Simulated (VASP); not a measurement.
# LuSi2 (P6/mmm) in VASP: notebook

The runs below take LuSi2 through single point, with PBEsol.

All numbers are computed with VASP 6.6.1; they aren't measurements. Logs are shortened: lines on timing, memory, paths and dates and some standing lists are left out, and cuts for length are marked.

### 1 The cell of the first run

Symmetry: P6/mmm, No. 191, hexagonal system. Conventional cell: a = 4.073 Å, b = 4.073 Å, c = 3.718 Å, α = 90.00°, β = 90.00°, γ = 120.00°. Lu (site symmetry 6/mmm) has 12 Si at 3.00 Å and 2 Lu at 3.72 Å within 3.9 Å. Within 3.1 Å of Si (site symmetry -6m2) lie 3 Si at 2.35 Å and 6 Lu at 3.00 Å.

### 2 Single point, PBEsol

The input, INCAR:

```
PREC     = Accurate       # precision mode
ENCUT    = 600            # plane-wave cutoff, eV
EDIFF    = 1E-6           # SCF threshold, eV
ISMEAR   = 0              # smearing method
SIGMA    = 0.1            # smearing width, eV
LREAL    = False          # projectors in reciprocal space
LASPH    = True           # aspherical terms in the spheres
NELM     = 120            # most SCF steps
ALGO     = Normal         # electronic algorithm
ISIF     = 2              # what is computed and relaxed
LWAVE    = False          # write WAVECAR
LCHARG   = False          # write CHGCAR
GGA      = PS             # functional
NBANDS   = 24             # bands
GGA_COMPAT= False
```

The input, KPOINTS:

```
regular mesh
0
Gamma
  6 6 6
```

The input, POSCAR:

```
LuSi2
1.0
    4.0727863265      0.0000000000      0.0000000000
   -2.0363931633      3.5271364230      0.0000000000
    0.0000000000      0.0000000000      3.7181134710
Lu Si
1 2
Direct
    0.0000000000      0.0000000000      0.0000000000
    0.3333333333      0.6666666667      0.5000000000
    0.6666666667      0.3333333333      0.5000000000
```

Potentials or basis: VASP PAW PBE potentials, release 64 (Lu, Si).

Command:

```bash
$ cat potpaw_PBE.64/Lu/POTCAR potpaw_PBE.64/Si/POTCAR > POTCAR
$ mpirun -np 1 vasp_std > vasp.out
```

OUTCAR:

```text
PREC = Accurate
   ENCUT = 600
   EDIFF = 1E-6
   ISMEAR = 0
   LREAL = False
   LASPH = True
   NELM = 120
   ISIF = 2
   GGA = PS

 ion  position               nearest neighbor table
   1  0.000  0.000  0.000-   2 3.00   3 3.00   2 3.00   3 3.00   3 3.00   3 3.00   2 3.00   2 3.00
                             3 3.00   3 3.00   2 3.00   2 3.00
   2  0.333  0.667  0.500-   3 2.35   3 2.35   3 2.35   1 3.00   1 3.00   1 3.00   1 3.00   1 3.00
                             1 3.00
   3  0.667  0.333  0.500-   2 2.35   2 2.35   2 2.35   1 3.00   1 3.00   1 3.00   1 3.00   1 3.00
                             1 3.00

  LATTYP: Found a hexagonal cell.
 ALAT       =     4.0727863265
 C/A-ratio  =     0.9129164098

  Lattice vectors:

 A1 = (   4.0727863265,   0.0000000000,   0.0000000000)
 A2 = (  -2.0363931633,   3.5271364230,   0.0000000000)
 A3 = (   0.0000000000,   0.0000000000,   3.7181134710)

Analysis of symmetry for initial positions (statically):
=====================================================================
 Subroutine PRICEL returns:
 Original cell was already a primitive cell.

 Routine SETGRP: Setting up the symmetry group for a
 hexagonal supercell.

 Subroutine GETGRP returns: Found 24 space group operations
 (whereof 24 operations were pure point group operations)
 out of a pool of 24 trial point group operations.

The static configuration has the point symmetry D_6h.

Analysis of symmetry for dynamics (positions and initial velocities):
=====================================================================
 Subroutine PRICEL returns:
 Original cell was already a primitive cell.

 Routine SETGRP: Setting up the symmetry group for a
 hexagonal supercell.

 Subroutine GETGRP returns: Found 24 space group operations
 (whereof 24 operations were pure point group operations)
 out of a pool of 24 trial point group operations.

The dynamic configuration has the point symmetry D_6h.

 Subroutine INISYM returns: Found 24 space group operations
 (whereof 24 operations are pure point group operations),
 and found     1 'primitive' translations

----------------------------------------------------------------------------------------

                                     Primitive cell

  volume of cell :      53.4117

  direct lattice vectors                    reciprocal lattice vectors
     4.072786327  0.000000000  0.000000000     0.245532154  0.141758055  0.000000000
    -2.036393163  3.527136423  0.000000000     0.000000000  0.283516111  0.000000000
     0.000000000  0.000000000  3.718113471     0.000000000  0.000000000  0.268953599

  length of vectors
     4.072786327  4.072786327  3.718113471     0.283516111  0.283516111  0.268953599

  position of ions in fractional coordinates (direct lattice)
     0.000000000  0.000000000  0.000000000
     0.333333333  0.666666667  0.500000000
     0.666666667  0.333333333  0.500000000

  ion indices of the primitive-cell ions
   primitive index   ion index
                 1           1
                 2           2
                 3           3

----------------------------------------------------------------------------------------

 KPOINTS: regular mesh

Automatic generation of k-mesh.
 Grid dimensions read from file:
 generate k-points for:    6    6    6

 Generating k-lattice:

  Cartesian coordinates                     Fractional coordinates (reciprocal lattice)
     0.040922026  0.023626343  0.000000000     0.166666667  0.000000000  0.000000000
     0.000000000  0.047252685  0.000000000     0.000000000  0.166666667  0.000000000
     0.000000000  0.000000000  0.044825600     0.000000000  0.000000000  0.166666667

  Length of vectors
     0.047252685  0.047252685  0.044825600

  Shift w.r.t. Gamma in fractional coordinates (k-lattice)
     0.000000000  0.000000000  0.000000000

 Subroutine IBZKPT returns following result:
 ===========================================

 Found     28 irreducible k-points:

 Following reciprocal coordinates:
            Coordinates               Weight
  0.000000  0.000000  0.000000      1.000000
  0.166667  0.000000  0.000000      6.000000
  0.333333  0.000000  0.000000      6.000000
  0.500000  0.000000  0.000000      3.000000
  0.166667  0.166667  0.000000      6.000000
  0.333333  0.166667  0.000000     12.000000
[... 16 lines left out ...]
  0.166667  0.000000  0.500000      6.000000
  0.333333  0.000000  0.500000      6.000000
 [... further k-points ...]
   k-points           NKPTS =     28   k-points in BZ     NKDIM =     28   number of bands    NBANDS=     24
   number of dos      NEDOS =    301   number of ions     NIONS =      3
   total plane-waves  NPLWV =  38880
   dimension x,y,z NGX =    36 NGY =   36 NGZ =   30
   dimension x,y,z NGXF=    72 NGYF=   72 NGZF=   60
   ions per type =               1   2
   NGX,Y,Z   is equivalent  to a cutoff of  14.69, 14.69, 13.41 a.u.
   NGXF,Y,Z  is equivalent  to a cutoff of  29.39, 29.39, 26.83 a.u.
 SYSTEM =  unknown system
   PREC   = accura    normal or accurate (medium, high low for compatibility)
   ISTART =      0    job   : 0-new  1-cont  2-samecut
   ICHARG =      2    charge: 1-file 2-atom 10-const
   ISPIN  =      1    spin polarized calculation?
   LNONCOLLINEAR =      F non collinear calculations
   LSORBIT =      F    spin-orbit coupling
   LASPH  =      T    aspherical Exc in radial PAW
   ENCUT  =  600.0 eV  44.10 Ry    6.64 a.u.   8.13  8.13  7.43*2*pi/ulx,y,z
   NELM   =    120;   NELMIN=  2; NELMDL= -5     # of ELM steps
   EDIFF  = 0.1E-05   stopping-criterion for ELM
   LREAL  =      F    real-space projection
   EDIFFG = 0.1E-04   stopping-criterion for IOM
   NSW    =      0    number of steps for IOM
   IBRION =     -1    ionic relax: 0-MD 1-quasi-New 2-CG
   NFREE  =      0    steps in history (QN), initial steepest desc. (CG)
   ISIF   =      2    stress and relaxation
   ISYM   =      2    0-nonsym 1-usesym 2-fastsym
   POTIM  = 0.5000    time-step for ionic-motion
   TEBEG  =    0.0;   TEEND  =   0.0 temperature during run
   PSTRESS=    0.0 pullay stress
   NELECT =      33.0000    total number of electrons
   NUPDOWN=      -1.0000    fix difference up-down
   EMIN   =  10.00;   EMAX   =-10.00  energy-range for DOS
   EFERMI =   0.00;   METHOD = LEGACY
   ISMEAR =     0;   SIGMA  =   0.10  broadening in eV -4-tet -1-fermi 0-gaus
   EFERMI_NEDOS =   21; number of points for ismear=-14 and -15
   IALGO  =     38    algorithm
   IMIX   =      4    mixing-type and parameters
     AMIX     =   0.40;   BMIX     =  1.00
     AMIX_MAG =   1.60;   BMIX_MAG =  1.00
  volume/ion in A,a.u.               =      17.80       120.15
  Fermi-wavevector in a.u.,A,eV,Ry     =   1.394336  2.634912 26.452061  1.944172
  Thomas-Fermi vector in A             =   2.517895
   LORBIT       =      0    0 simple, 1 ext, 2 COOP (PROOUT), +10 PAW based schemes
   GGA     = PS    functional components
   LHFCALC =     F    Hartree Fock is set to
   AEXX    =    0.0000 exact exchange contribution
   IVDW    =     0    specifies the selected vdW correction
   LEPSILON=     F    determine dielectric tensor
   LRPA    =     F    only Hartree local field effects (RPA)
 non-spin polarized calculation
 Gauss-broadening in eV      SIGMA  =   0.10
  energy-cutoff  :      600.00
  volume of cell :       53.41
 maximum number of plane-waves:      1809
 NGX is ok and might be reduce to    36
   NGX = 17   NGY = 17   NGZ = 15

 number of electron      32.9999994 magnetization

 Free energy of the ion-electron system (eV)
  ---------------------------------------------------
  ext. energy  EPLUGINS =         0.00000000
  ---------------------------------------------------
  free energy    TOTEN  =       -17.91320788 eV

  energy without entropy =      -17.90380441  energy(sigma->0) =      -17.90850615

 E-fermi :   7.0292     XC(G=0): -11.3819

 val. band max:        6.9836715692   @ k =   0.3333   0.1667   0.1667
 cond. band min:       7.0524079018   @ k =   0.1667   0.0000   0.5000
 fundamental gap:      0.0687363326
 Fermi energy:         7.0291531720

 k-point     1 :       0.0000    0.0000    0.0000
  band No.  band energies     occupation
      1     -49.4079      2.00000
      2     -20.0960      2.00000
      3     -20.0960      2.00000
      4     -20.0295      2.00000
      5      -5.6827      2.00000
      6       1.6919      2.00000
[... 16 lines left out ...]
     23      11.4846      0.00000
     24      11.4846      0.00000

 k-point     2 :       0.1667    0.0000    0.0000
  band No.  band energies     occupation
      1     -49.4074      2.00000
      2     -20.1202      2.00000
      3     -20.1015      2.00000
      4     -20.0264      2.00000
      5      -5.3281      2.00000
      6       1.3407      2.00000
[... 16 lines left out ...]
     23      11.9794      0.00000
     24      12.0316      0.00000

 k-point     3 :       0.3333    0.0000    0.0000
  band No.  band energies     occupation
      1     -49.4064      2.00000
      2     -20.1680      2.00000
      3     -20.1126      2.00000
      4     -20.0203      2.00000
      5      -4.3238      2.00000
      6      -0.7129      2.00000
[... 16 lines left out ...]
     23      12.3753      0.00000
     24      13.1192      0.00000

 k-point     4 :       0.5000    0.0000    0.0000
  band No.  band energies     occupation
      1     -49.4059      2.00000
      2     -20.1916      2.00000
      3     -20.1181      2.00000
      4     -20.0172      2.00000
      5      -3.1237      2.00000
      6      -2.2935      2.00000
[... 16 lines left out ...]
     23      14.4506      0.00000
     24      14.4574      0.00000

 k-point     5 :       0.1667    0.1667    0.0000
  band No.  band energies     occupation
      1     -49.4067      2.00000
      2     -20.1516      2.00000
      3     -20.1145      2.00000
      4     -20.0218      2.00000
      5      -4.6483      2.00000
      6       0.0389      2.00000
[... 16 lines left out ...]
     23      11.9431      0.00000
     24      11.9469      0.00000

 k-point     6 :       0.3333    0.1667    0.0000
  band No.  band energies     occupation
      1     -49.4059      2.00000
      2     -20.1792      2.00000
      3     -20.1306      2.00000
      4     -20.0172      2.00000
      5      -3.4254      2.00000
      6      -1.5971      2.00000
[... 16 lines left out ...]
     23      13.0286      0.00000
     24      13.5047      0.00000
[... 379 lines left out ...]
 k-point    21 :       0.3333    0.3333    0.3333
  band No.  band energies     occupation
      1     -49.4029      2.00000
      2     -20.1441      2.00000
      3     -20.1441      2.00000
      4     -20.1301      2.00000
      5      -2.1550      2.00000
      6      -2.1550      2.00000
[... 16 lines left out ...]
     23      13.2970      0.00000
     24      14.2110      0.00000

 k-point    22 :       0.0000    0.0000    0.5000
  band No.  band energies     occupation
      1     -49.4040      2.00000
      2     -20.1972      2.00000
      3     -20.0791      2.00000
      4     -20.0791      2.00000
      5      -4.2780      2.00000
      6       0.0902      2.00000
[... 16 lines left out ...]
     23      13.2904      0.00000
     24      16.1310      0.00000

 k-point    23 :       0.1667    0.0000    0.5000
  band No.  band energies     occupation
      1     -49.4036      2.00000
      2     -20.1906      2.00000
      3     -20.1004      2.00000
      4     -20.0842      2.00000
      5      -4.0825      2.00000
      6       0.5061      2.00000
[... 16 lines left out ...]
     23      13.2190      0.00000
     24      13.5936      0.00000

 k-point    24 :       0.3333    0.0000    0.5000
  band No.  band energies     occupation
      1     -49.4026      2.00000
      2     -20.1774      2.00000
      3     -20.1425      2.00000
      4     -20.0944      2.00000
      5      -3.5259      2.00000
      6       0.1127      2.00000
[... 16 lines left out ...]
     23      12.6946      0.00000
     24      12.7564      0.00000

 [... further k-points ...]

------------------------ aborting loop because EDIFF is reached ----------------------------------------

  FORCE on cell =-STRESS in cart. coord.  units (eV):
  Direction    XX          YY          ZZ          XY          YZ          ZX
  --------------------------------------------------------------------------------------
  -------------------------------------------------------------------------------------
  Total       -0.4723140     -0.4723140     -0.3071086      0.0000000     -0.0000000      0.0000000
  in kB      -14.1678810    -14.1678810     -9.2122581      0.0000000     -0.0000000      0.0000000
  external PRESSURE =     -12.5160067 kB  Pullay stress =       0.0000000 kB

 VOLUME and BASIS-vectors are now :
 -----------------------------------------------------------------------------
  energy-cutoff  :      600.00
  volume of cell :       53.41
      direct lattice vectors                 reciprocal lattice vectors
     4.072786327  0.000000000  0.000000000     0.245532154  0.141758055  0.000000000
    -2.036393163  3.527136423  0.000000000     0.000000000  0.283516111  0.000000000
     0.000000000  0.000000000  3.718113471     0.000000000  0.000000000  0.268953599

 POSITION                                       TOTAL-FORCE (eV/Angst)
 -----------------------------------------------------------------------------------
      0.00000      0.00000      0.00000         0.000000     -0.000000     -0.000000
     -0.00000      2.35142      1.85906        -0.000000      0.000000      0.000000
      2.03639      1.17571      1.85906         0.000000      0.000000     -0.000000
 -----------------------------------------------------------------------------------
    total drift:                                0.000000     -0.000000      0.000000

  FREE ENERGIE OF THE ION-ELECTRON SYSTEM (eV)
  ---------------------------------------------------
  free  energy   TOTEN  =       -17.9132078795 eV

  energy  without entropy=      -17.9038044106  energy(sigma->0) =      -17.90850615
```

Wall time 60 s (1 thread of Intel Xeon (Emerald Rapids), shared host); peak memory 0.22 GiB.

Results:

```yaml
Free_energy: -17.9132 eV
Pressure: -1.3 GPa
Band_gap_on_the_k_mesh: zero (an odd number of electrons rules out a gap without spin polarisation)
```

Stress tensor (GPa, compression positive):
```
-1.42  0.00  0.00
 0.00 -1.42  0.00
 0.00  0.00 -0.92
```

Caveat: the PAW data sets were made with another functional, which shifts forces and pressure a little; spin-orbit coupling is left out, which moves the levels of the heavy elements; an odd number of electrons without spin polarisation forces a metal; a magnetic or distorted state may lie lower.

### 3 Single point, PBEsol

This run uses another cell than the first one, of 17.45 Å³/atom.

The input, INCAR:

```
SYSTEM = LuSi2
ALGO = Normal
EDIFF = 1E-6
ENCUT = 600
GGA = PS
GGA_COMPAT = .False.
ISIF = 2
ISMEAR = 0
LASPH = .True.
LCHARG = .True.
LELF = .True.
LREAL = .False.
LVHAR = .True.
LWAVE = .False.
NBANDS = 24
NELM = 120
PREC = Accurate
SIGMA = 0.1
```

The input, KPOINTS:

```
k-points
0
Gamma
  6 6 6
  0 0 0
```

The input, POSCAR:

```
LuSi2
1.0
    4.0459909039      0.0000000000      0.0000000000
   -2.0229954520      3.5039309063      0.0000000000
    0.0000000000      0.0000000000      3.6936514900
Lu Si
1 2
Direct
    0.0000000000      0.0000000000      0.0000000000
    0.3333333333      0.6666666667      0.5000000000
    0.6666666667      0.3333333333      0.5000000000
```

Potentials or basis: VASP PAW PBE potentials, release 64 (Lu, Si).

Command:

```bash
$ cat potpaw_PBE.64/Lu/POTCAR potpaw_PBE.64/Si/POTCAR > POTCAR
$ mpirun -np 1 vasp_std > vasp.out
```

Wall time 23 s (1 thread of Intel Xeon 8481C, shared host); peak memory 0.21 GiB.

Results (log left out):

| Quantity | Value |
| --- | --- |
| Free energy | -17.9159 eV |
| Pressure | 0.7 GPa |
| Band gap on the k mesh | zero (an odd number of electrons rules out a gap without spin polarisation) |

Stress tensor (GPa, compression positive):
```
0.65 0.00 0.00
0.00 0.65 0.00
0.00 0.00 0.75
```

Levels at points of the mesh, in eV from the Fermi level:
```tsv
k point	band 13	band 14	band 15	band 16	band 17	band 18	band 19	band 20	band 21	band 22
(0.00, 0.00, 0.00)	-3.95	-3.95	-1.79	-1.61	-1.43	0.73	0.73	2.91	2.91	3.62
(0.50, 0.00, 0.00)	-5.21	-4.16	-3.28	-2.13	1.41	1.85	2.58	2.70	3.26	3.56
(0.00, 0.00, 0.50)	-5.21	-2.57	-2.57	-1.64	-1.64	-0.01	0.32	0.32	2.21	4.55
(0.50, 0.00, 0.50)	-5.20	-4.91	-4.09	-3.92	-0.45	2.60	3.58	3.76	4.31	5.12
```

Caveat: the PAW data sets were made with another functional, which shifts forces and pressure a little; spin-orbit coupling is left out, which moves the levels of the heavy elements; an odd number of electrons without spin polarisation forces a metal; a magnetic or distorted state may lie lower.

### 4 Single point, PBEsol

This run uses another cell than the first one, of 17.52 Å³/atom.

The input, INCAR:

```
ALGO = Normal
EDIFF = 1E-6
ENCUT = 600
GGA = PS
GGA_COMPAT = F
ISIF = 2
ISMEAR = 0
LASPH = T
LCHARG = F
LREAL = F
LWAVE = F
NBANDS = 24
NELM = 120
PREC = Accurate
SIGMA = 0.1
```

The input, KPOINTS:

```
k-points
0
Gamma
  7 7 6
```

The input, POSCAR:

```
LuSi2
1.0
    4.0325008484      0.0000000000      0.0000000000
   -2.0162504242      3.4922481755      0.0000000000
    0.0000000000      0.0000000000      3.7330567999
Lu Si
1 2
Direct
    0.0000000000      0.0000000000      0.0000000000
    0.3333333333      0.6666666667      0.5000000000
    0.6666666667      0.3333333333      0.5000000000
```

Command:

```bash
$ cat potpaw_PBE.64/Lu/POTCAR potpaw_PBE.64/Si/POTCAR > POTCAR
$ mpirun -np 1 vasp_std > vasp.out
```

Run time: 66 s. Hardware: 1 thread of Intel Xeon 8481C, shared host; peak memory 0.22 GiB.

It converged, with:

```yaml
Free_energy: -17.9228 eV
Pressure: 0.7 GPa
Band_gap_on_the_k_mesh: zero (an odd number of electrons rules out a gap without spin polarisation)
```

Levels at points of the mesh, in eV from the Fermi level:
| k point | band 14 | band 15 | band 16 | band 17 | band 18 | band 19 | band 20 | band 21 |
| --- | --- | --- | --- | --- | --- | --- | --- | --- |
| (0.00, 0.00, 0.00) | -3.77 | -1.80 | -1.52 | -1.18 | 0.89 | 0.89 | 2.99 | 2.99 |
| (0.00, 0.00, 0.50) | -2.44 | -2.44 | -1.45 | -1.45 | 0.18 | 0.49 | 0.49 | 2.45 |

Caveat: the PAW data sets were made with another functional, which shifts forces and pressure a little; spin-orbit coupling is left out, which moves the levels of the heavy elements; an odd number of electrons without spin polarisation forces a metal; a magnetic or distorted state may lie lower.

### 5 The runs side by side

| cell | k mesh | gap on the mesh (eV) | pressure (GPa) |
| --- | --- | --- | --- |
| a = 4.073, b = 4.073, c = 3.718 Å, angles 90.0, 90.0, 120.0°, 3 atoms | 6 × 6 × 6 | none | -1.3 |
| a = 4.046, b = 4.046, c = 3.694 Å, angles 90.0, 90.0, 120.0°, 3 atoms | 6 × 6 × 6 | none | 0.7 |
| a = 4.033, b = 4.033, c = 3.733 Å, angles 90.0, 90.0, 120.0°, 3 atoms | 7 × 7 × 6 | none | 0.7 |

Alike in all rows: task single point; level PBEsol; potentials or basis VASP PAW PBE potentials, release 64 (Lu, Si); no spin polarisation; cutoff (eV) 600; smearing gaussian 0.1 eV.

Caveats: the PAW data sets were made with another functional, which shifts forces and pressure a little; spin-orbit coupling is left out, which moves the levels of the heavy elements; an odd number of electrons without spin polarisation forces a metal; a magnetic or distorted state may lie lower.

Total energies depend on the potentials used, so only differences within one code and one set of settings carry meaning.

The gap in the log of VASP goes by the Fermi energy; the results here count the filled bands.